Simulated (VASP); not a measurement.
# AlCrGe (P4/nmm) in VASP: a series of runs

AlCrGe is run at these levels: r2SCAN; tasks: single point, relaxation of cell and atoms.

All numbers are computed with VASP 6.6.1; they aren't measurements. Logs are shortened: lines on timing, memory, paths and dates and some standing lists are left out, and cuts for length are marked.

**1. The cell of the first run**

It takes space group P4/nmm (No. 129, tetragonal). Conventional cell: a = 3.882 Å, b = 3.882 Å, c = 5.899 Å, α = 90.00°, β = 90.00°, γ = 90.00°. Cr (site symmetry -4m2) has 4 Ge at 2.52 Å and 4 Al at 2.62 Å and 4 Cr at 2.75 Å within 3.3 Å. Al (site symmetry 4mm) has 6 Ge at 2.54 to 3.36 Å and 4 Cr at 2.62 Å within 3.4 Å. Ge (site symmetry 4mm) has 4 Cr at 2.52 Å and 6 Al at 2.54 to 3.36 Å within 3.4 Å.

**2. Single point, r2SCAN**

POSCAR reads:

```
AlCrGe
1.0
    3.8821478379      0.0000000000      0.0000000000
    0.0000000000      3.8821478379      0.0000000000
    0.0000000000      0.0000000000      5.8989393472
Cr Al Ge
2 2 2
Direct
    0.0000000000      0.0000000000      0.0000000000
    0.5000000000      0.5000000000      0.0000000000
    0.5000000000      0.0000000000      0.7028273146
    0.0000000000      0.5000000000      0.2971726854
    0.5000000000      0.0000000000      0.2730039728
    0.0000000000      0.5000000000      0.7269960272
```

INCAR.step1 reads:

```
PREC     = Accurate       # precision mode
ENCUT    = 520            # plane-wave cutoff, eV
ISMEAR   = 0              # smearing method
SIGMA    = 0.1918         # smearing width, eV
LREAL    = F              # projectors in reciprocal space
LASPH    = T              # aspherical terms in the spheres
NELM     = 100            # most SCF steps
NBANDS   = 38             # bands
GGA      = PE             # functional
ALGO     = Normal         # electronic algorithm
EDIFF    = 1E-4           # SCF threshold, eV
LWAVE    = T              # write WAVECAR
LCHARG   = F              # write CHGCAR
```

INCAR.step2 reads:

```
PREC     = Accurate       # precision mode
ENCUT    = 520            # plane-wave cutoff, eV
EDIFF    = 1E-7           # SCF threshold, eV
ISMEAR   = 0              # smearing method
SIGMA    = 0.1918         # smearing width, eV
LREAL    = F              # projectors in reciprocal space
LASPH    = T              # aspherical terms in the spheres
NELM     = 100            # most SCF steps
ALGO     = Normal         # electronic algorithm
ISIF     = 2              # what is computed and relaxed
LWAVE    = F              # write WAVECAR
LCHARG   = F              # write CHGCAR
METAGGA  = R2SCAN         # meta-GGA
LMIXTAU  = T            
NBANDS   = 38             # bands
ISTART   = 1
```

KPOINTS reads:

```
Automatic mesh
0
Gamma
  5 5 3
```

Potentials or basis: VASP PAW PBE potentials, release 64 (Cr_pv, Al, Ge_d).

Command:

```sh
$ cat potpaw_PBE.64/Cr_pv/POTCAR potpaw_PBE.64/Al/POTCAR potpaw_PBE.64/Ge_d/POTCAR > POTCAR
$ cp INCAR.step1 INCAR
$ mpirun -np 1 vasp_std > vasp.out
$ cp INCAR.step2 INCAR
$ mpirun -np 1 vasp_std > vasp.out
```

OUTCAR:

```text
PREC = Accurate
   ENCUT = 520
   EDIFF = 1E-7
   ISMEAR = 0
   LREAL = F
   LASPH = T
   NELM = 100
   ISIF = 2
   METAGGA = R2SCAN
   ISTART = 1

 ion  position               nearest neighbor table
   1  0.000  0.000  0.000-   5 2.52   6 2.52   6 2.52   5 2.52   4 2.62   3 2.62   3 2.62   4 2.62
                             2 2.75   2 2.75   2 2.75   2 2.75
   2  0.500  0.500  0.000-   5 2.52   6 2.52   5 2.52   6 2.52   3 2.62   3 2.62   4 2.62   4 2.62
                             1 2.75   1 2.75   1 2.75   1 2.75
   3  0.500  0.000  0.703-   5 2.54   2 2.62   1 2.62   2 2.62   1 2.62   6 2.75   6 2.75   6 2.75
                             6 2.75
   4  0.000  0.500  0.297-   6 2.54   2 2.62   1 2.62   1 2.62   2 2.62   5 2.75   5 2.75   5 2.75
                             5 2.75
   5  0.500  0.000  0.273-   1 2.52   2 2.52   2 2.52   1 2.52   3 2.54   4 2.75   4 2.75   4 2.75
                             4 2.75
   6  0.000  0.500  0.727-   1 2.52   2 2.52   1 2.52   2 2.52   4 2.54   3 2.75   3 2.75   3 2.75
                             3 2.75

  LATTYP: Found a simple tetragonal cell.
 ALAT       =     3.8821478379
 C/A-ratio  =     1.5195040461

  Lattice vectors:

 A1 = (   3.8821478379,   0.0000000000,   0.0000000000)
 A2 = (   0.0000000000,   3.8821478379,   0.0000000000)
 A3 = (   0.0000000000,   0.0000000000,   5.8989393472)

Analysis of symmetry for initial positions (statically):
=====================================================================
 Subroutine PRICEL returns:
 Original cell was already a primitive cell.

 Routine SETGRP: Setting up the symmetry group for a
 simple tetragonal supercell.

 Subroutine GETGRP returns: Found 16 space group operations
 (whereof  8 operations were pure point group operations)
 out of a pool of 16 trial point group operations.

The static configuration has the point symmetry D_2d.
 The point group associated with its full space group is D_4h.

Analysis of symmetry for dynamics (positions and initial velocities):
=====================================================================
 Subroutine PRICEL returns:
 Original cell was already a primitive cell.

 Routine SETGRP: Setting up the symmetry group for a
 simple tetragonal supercell.

 Subroutine GETGRP returns: Found 16 space group operations
 (whereof  8 operations were pure point group operations)
 out of a pool of 16 trial point group operations.

The dynamic configuration has the point symmetry D_2d.
 The point group associated with its full space group is D_4h.

[... 96 lines left out ...]
   NSW    =      0    number of steps for IOM
   IBRION =     -1    ionic relax: 0-MD 1-quasi-New 2-CG
   NFREE  =      0    steps in history (QN), initial steepest desc. (CG)
   ISIF   =      2    stress and relaxation
   ISYM   =      2    0-nonsym 1-usesym 2-fastsym
   POTIM  = 0.5000    time-step for ionic-motion
   TEBEG  =    0.0;   TEEND  =   0.0 temperature during run
   PSTRESS=    0.0 pullay stress
   NELECT =      58.0000    total number of electrons
   NUPDOWN=      -1.0000    fix difference up-down
   EMIN   =  10.00;   EMAX   =-10.00  energy-range for DOS
   EFERMI =   0.00;   METHOD = LEGACY
   ISMEAR =     0;   SIGMA  =   0.19  broadening in eV -4-tet -1-fermi 0-gaus
   EFERMI_NEDOS =   21; number of points for ismear=-14 and -15
   IALGO  =     38    algorithm
   IMIX   =      4    mixing-type and parameters
     AMIX     =   0.40;   BMIX     =  1.00
     AMIX_MAG =   1.60;   BMIX_MAG =  1.00
  volume/ion in A,a.u.               =      14.82        99.99
  Fermi-wavevector in a.u.,A,eV,Ry     =   1.419858  2.683142 27.429287  2.015996
  Thomas-Fermi vector in A             =   2.540834
   LORBIT       =      0    0 simple, 1 ext, 2 COOP (PROOUT), +10 PAW based schemes
   METAGGA = R2SCAN    functional components
   LHFCALC =     F    Hartree Fock is set to
   AEXX    =    0.0000 exact exchange contribution
   IVDW    =     0    specifies the selected vdW correction
   LEPSILON=     F    determine dielectric tensor
   LRPA    =     F    only Hartree local field effects (RPA)
 non-spin polarized calculation
 Gauss-broadening in eV      SIGMA  =   0.19
  energy-cutoff  :      520.00
  volume of cell :       88.90
 maximum number of plane-waves:      2411
 NGX is ok and might be reduce to    30
   NGX = 15   NGY = 15   NGZ = 21

 number of electron      58.0000042 magnetization

 Free energy of the ion-electron system (eV)
  ---------------------------------------------------
  ext. energy  EPLUGINS =         0.00000000
  ---------------------------------------------------
  free energy    TOTEN  =       -70.88030838 eV

  energy without entropy =      -70.75885946  energy(sigma->0) =      -70.81958392

 E-fermi :   8.7692     XC(G=0): -12.6563

 val. band max:        8.7429118739   @ k =   0.4000   0.4000   0.0000
 cond. band min:       8.7924038925   @ k =   0.4000   0.0000   0.0000
 fundamental gap:      0.0494920186
 Fermi energy:         8.7691994396

 k-point     1 :       0.0000    0.0000    0.0000
  band No.  band energies     occupation
      1     -35.8983      2.00000
      2     -35.8983      2.00000
      3     -35.8386      2.00000
      4     -35.7782      2.00000
      5     -35.6710      2.00000
      6     -35.6710      2.00000
[... 481 lines left out ...]
     37      12.3889      0.00000
     38      12.4578      0.00000

------------------------ aborting loop because EDIFF is reached ----------------------------------------

  FORCE on cell =-STRESS in cart. coord.  units (eV):
  Direction    XX          YY          ZZ          XY          YZ          ZX
  --------------------------------------------------------------------------------------
  -------------------------------------------------------------------------------------
  Total       -0.0357375     -0.0357375     -0.0207881      0.0000000      0.0000000     -0.0000000
  in kB       -0.6440449     -0.6440449     -0.3746348      0.0000000      0.0000000     -0.0000000
  external PRESSURE =      -0.5542415 kB  Pullay stress =       0.0000000 kB

 VOLUME and BASIS-vectors are now :
 -----------------------------------------------------------------------------
  energy-cutoff  :      520.00
  volume of cell :       88.90
      direct lattice vectors                 reciprocal lattice vectors
     3.882147838  0.000000000  0.000000000     0.257589366  0.000000000  0.000000000
     0.000000000  3.882147838  0.000000000     0.000000000  0.257589366  0.000000000
     0.000000000  0.000000000  5.898939347     0.000000000  0.000000000  0.169522001

 POSITION                                       TOTAL-FORCE (eV/Angst)
 -----------------------------------------------------------------------------------
      0.00000      0.00000      0.00000         0.000000      0.000000      0.000000
      1.94107      1.94107      0.00000         0.000000     -0.000000      0.000000
      1.94107      0.00000      4.14594         0.000000      0.000000      0.005492
      0.00000      1.94107      1.75300         0.000000      0.000000     -0.005492
      1.94107      0.00000      1.61043         0.000000      0.000000      0.027151
      0.00000      1.94107      4.28851        -0.000000      0.000000     -0.027151
 -----------------------------------------------------------------------------------
    total drift:                                0.000000      0.000000      0.000000

  FREE ENERGIE OF THE ION-ELECTRON SYSTEM (eV)
  ---------------------------------------------------
  free  energy   TOTEN  =       -70.8803083829 eV

  energy  without entropy=      -70.7588594563  energy(sigma->0) =      -70.81958392
```

OSZICAR.step1:

```text
N       E                     dE             d eps       ncg     rms          rms(c)
DAV:   1     0.619443000437E+03    0.61944E+03   -0.28879E+04  1190   0.337E+03
DAV:   2     0.528845680731E+02   -0.56656E+03   -0.54704E+03   912   0.817E+02
DAV:   3    -0.344701337363E+02   -0.87355E+02   -0.85244E+02  1012   0.203E+02
DAV:   4    -0.392079437346E+02   -0.47378E+01   -0.47025E+01  1060   0.519E+01
DAV:   5    -0.393774668766E+02   -0.16952E+00   -0.16945E+00  1180   0.103E+01    0.195E+01
DAV:   6    -0.420948577138E+02   -0.27174E+01   -0.65829E+01  1058   0.472E+01    0.229E+01
DAV:   7    -0.358634626887E+02    0.62314E+01   -0.55757E+01  1062   0.396E+01    0.515E+00
DAV:   8    -0.357399081705E+02    0.12355E+00   -0.20158E+00  1044   0.792E+00    0.209E+00
DAV:   9    -0.356843194838E+02    0.55589E-01   -0.27111E-01  1110   0.320E+00    0.812E-01
DAV:  10    -0.356824309405E+02    0.18885E-02   -0.21181E-02  1132   0.104E+00    0.148E-01
DAV:  11    -0.356822577549E+02    0.17319E-03   -0.20877E-03  1278   0.399E-01    0.962E-02
DAV:  12    -0.356821869620E+02    0.70793E-04   -0.41034E-04   868   0.138E-01
   1 F= -.35682187E+02 E0= -.35607853E+02  d E =-.148667E+00
```

Run time: 92 s. Hardware: 1 thread of Intel Xeon 6975P-C (Granite Rapids), shared host; peak memory 0.22 GiB.

Results:

| Quantity | Value |
| --- | --- |
| Free energy | -70.8803 eV |
| Pressure | -0.1 GPa |
| Largest force | 0.027 eV/Å |
| Band gap on the k mesh | zero (bands 29 and 30 overlap by 0.39 eV) |

Forces on the atoms (eV/Å):
```
Cr   0.000  0.000  0.000
Cr   0.000  0.000  0.000
Al   0.000  0.000  0.005
Al   0.000  0.000 -0.005
Ge   0.000  0.000  0.027
Ge   0.000  0.000 -0.027
```

Levels at points of the mesh, in eV from the Fermi level:
```tsv
k point	band 27	band 28	band 29	band 30	band 31	band 32
(0.00, 0.00, 0.00)	-1.17	-1.01	0.24	0.24	1.16	1.22
```

Caveat: the PAW data sets were made with another functional, which shifts forces and pressure a little; the run has no spin polarisation.

**3. Relaxation of cell and atoms, r2SCAN**

This run uses another cell than the first one, of 15.35 Å³/atom.

POSCAR reads:

```
AlCrGe
1.0
    3.9316553300      0.0000000000      0.0000000000
    0.0000000000      3.9316553300      0.0000000000
    0.0000000000      0.0000000000      5.9597621200
Cr Al Ge
2 2 2
Direct
    0.0000000000      0.0000000000      0.0000000000
    0.5000000000      0.5000000000      0.0000000000
    0.5000000000      0.0000000000      0.7270000000
    0.0000000000      0.5000000000      0.2730000000
    0.5000000000      0.0000000000      0.2800000000
    0.0000000000      0.5000000000      0.7200000000
```

INCAR.step1 reads:

```
SYSTEM = AlCrGe
ALGO     = Normal         ! electronic algorithm
EDIFF    = 1E-4           ! SCF threshold, eV
ENCUT    = 600            ! plane-wave cutoff, eV
GGA      = PE             ! functional
ISMEAR   = 0              ! smearing method
LASPH    = .True.         ! aspherical terms in the spheres
LCHARG   = .False.        ! write CHGCAR
LREAL    = .False.        ! projectors in reciprocal space
LWAVE    = .True.         ! write WAVECAR
NELM     = 60             ! most SCF steps
PREC     = Accurate       ! precision mode
SIGMA    = 0.1918         ! smearing width, eV
```

INCAR.step2 reads:

```
SYSTEM = AlCrGe
ALGO     = Normal         ! electronic algorithm
EDIFF    = 1E-6           ! SCF threshold, eV
EDIFFG   = -0.01          ! ionic threshold
ENCUT    = 600            ! plane-wave cutoff, eV
IBRION   = 2              ! ionic algorithm
ISIF     = 3              ! what is computed and relaxed
ISMEAR   = 0              ! smearing method
ISTART   = 1            
LASPH    = .True.         ! aspherical terms in the spheres
LCHARG   = .False.        ! write CHGCAR
LMIXTAU  = .True.       
LREAL    = .False.        ! projectors in reciprocal space
LWAVE    = .False.        ! write WAVECAR
METAGGA  = R2SCAN         ! meta-GGA
NELM     = 60             ! most SCF steps
NSW      = 60             ! ionic steps
PREC     = Accurate       ! precision mode
SIGMA    = 0.1918         ! smearing width, eV
```

KPOINTS reads:

```
k-points
0
Gamma
  5 5 3
  0 0 0
```

Potentials or basis: VASP PAW PBE potentials, release 64 (Cr_pv, Al, Ge_d).

Command:

```sh
$ cat potpaw_PBE.64/Cr_pv/POTCAR potpaw_PBE.64/Al/POTCAR potpaw_PBE.64/Ge_d/POTCAR > POTCAR
$ cp INCAR.step1 INCAR
$ mpirun -np 1 vasp_std > vasp.out
$ cp INCAR.step2 INCAR
$ mpirun -np 1 vasp_std > vasp.out
```

Run time: 9.7 min. Hardware: 1 thread of Intel Xeon 6975P-C (Granite Rapids), shared host; peak memory 0.25 GiB.

It converged, with:

```yaml
Free_energy: -70.8842 eV
Relaxed_volume: 14.81 Å³/atom
Relaxed_cell: a = 3.881 Å, b = 3.881 Å, c = 5.899 Å, α = 90.00°, β = 90.00°, γ = 90.00°
Space_group_after_relaxing_to_0.1_Å: P4/nmm (No. 129)
Energy_gained_by_relaxing: 32.8 meV/atom
Ionic_steps: 14
Pressure_after_relaxing: 0.0 GPa
Largest_force_after_relaxing: 0.004 eV/Å
Band_gap_on_the_k_mesh: zero (bands 29 and 30 overlap by 0.39 eV)
```

Forces in eV/Å, atoms in the order of the input:
```
Cr   0.000  0.000  0.000
Cr   0.000  0.000  0.000
Al   0.000  0.000 -0.001
Al   0.000  0.000  0.001
Ge   0.000  0.000 -0.004
Ge   0.000  0.000  0.004
```

The path:
```
step  energy change (eV)  largest force (eV/Å)  pressure (GPa)  volume (Å³)
   1              0.0000                1.0861           -3.30        92.13
   2             -0.1181                0.7826            2.26        87.98
   3             -0.1192                0.7394            2.87        87.56
   4             -0.1767                0.4557            0.13        88.65
   5             -0.1768                0.4408            0.22        88.62
   6             -0.1939                0.1459           -0.51        89.06
   7             -0.1943                0.0959           -0.64        89.14
   8             -0.1955                0.0681            0.68        88.41
   9             -0.1960                0.0585            0.20        88.67
  10             -0.1967                0.0175            0.10        88.75
  11             -0.1968                0.0157            0.06        88.78
  12             -0.1968                0.0146            0.03        88.78
  13             -0.1968                0.0155            0.06        88.79
  14             -0.1968                0.0037            0.00        88.87
```

Final structure:
```cif
data_structure
_symmetry_space_group_name_H-M 'P 1'
_symmetry_Int_Tables_number 1
_cell_length_a 3.8814
_cell_length_b 3.8814
_cell_length_c 5.8989
_cell_angle_alpha 90.000
_cell_angle_beta 90.000
_cell_angle_gamma 90.000
_cell_volume 88.87
loop_
_atom_site_label
_atom_site_type_symbol
_atom_site_fract_x
_atom_site_fract_y
_atom_site_fract_z
_atom_site_occupancy
Cr1 Cr 0.00000 0.00000 0.00000 1
Cr2 Cr 0.50000 0.50000 0.00000 1
Al1 Al 0.50000 0.00000 0.70319 1
Al2 Al 0.00000 0.50000 0.29681 1
Ge1 Ge 0.50000 0.00000 0.27360 1
Ge2 Ge 0.00000 0.50000 0.72640 1
```

Levels at points of the mesh, in eV from the Fermi level:
```csv
k point,band 27,band 28,band 29,band 30,band 31,band 32
"(0.00, 0.00, 0.00)",-1.17,-1.01,0.24,0.24,1.17,1.22
```

Caveat: the PAW data sets were made with another functional, which shifts forces and pressure a little; the run has no spin polarisation. Spin polarisation is off, so any magnetic state and its effect on volume and gap are missing.
